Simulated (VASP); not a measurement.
Input:

```xyz
2
Lattice="2.8900 0.0000 0.0000 -1.4450 2.5028 0.0000 0.0000 0.0000 2.8300" Properties=species:S:1:pos:R:3 pbc="T T T"
N      0.0000     0.0000     0.0000
W      0.0000     1.6685     1.4150
```

Level of theory: r2SCAN+rVV10, VASP's PBE PAW potentials (set 64) (plane waves; VASP 6.6.1). Run with 520 eV cut-off, 9×9×8 Γ-centred mesh, Gaussian smearing of 0.050 eV, potentials N W_sv.

Question: The ions, cell shape and volume are relaxed. Predict the relaxed structure.

Answer: 
```xyz
2
Lattice="2.8473 0.0000 0.0000 -1.4236 2.4658 0.0000 0.0000 0.0000 2.9064" Properties=species:S:1:pos:R:3 pbc="T T T"
N      0.0000     0.0000     0.0000
W      0.0000     1.6439     1.4532
```
Space group P-6m2 (187), at a tolerance of 0.03 Å.

Question: How do energy and volume change from the first to the last step?

Answer: The energy (σ→0) changes by -11.2 meV/atom and the volume by -0.3 %, in 6 ionic steps.

| step | E(σ→0) (eV) | max force (eV/Å) | pressure (GPa) | volume (Å³) |
|---|---|---|---|---|
| 1 | -60.4858 | 0.000 | 0.06 | 20.47 |
| 2 | -60.5079 | 0.000 | -1.29 | 20.47 |
| 3 | -60.5079 | 0.000 | -1.24 | 20.47 |
| 4 | -60.5079 | 0.000 | -1.26 | 20.47 |
| 5 | -60.5064 | 0.000 | 3.46 | 20.23 |
| 6 | -60.5082 | 0.000 | 0.00 | 20.41 |

The structure comes from a measured WN entry (P-6m2) of the Crystallography Open Database, whose conditions weren't checked. This run relaxes it. Symmetry was kept, so distortions that lower it aren't found. The electron count is odd and the run is not spin-polarised, which forces a metal.
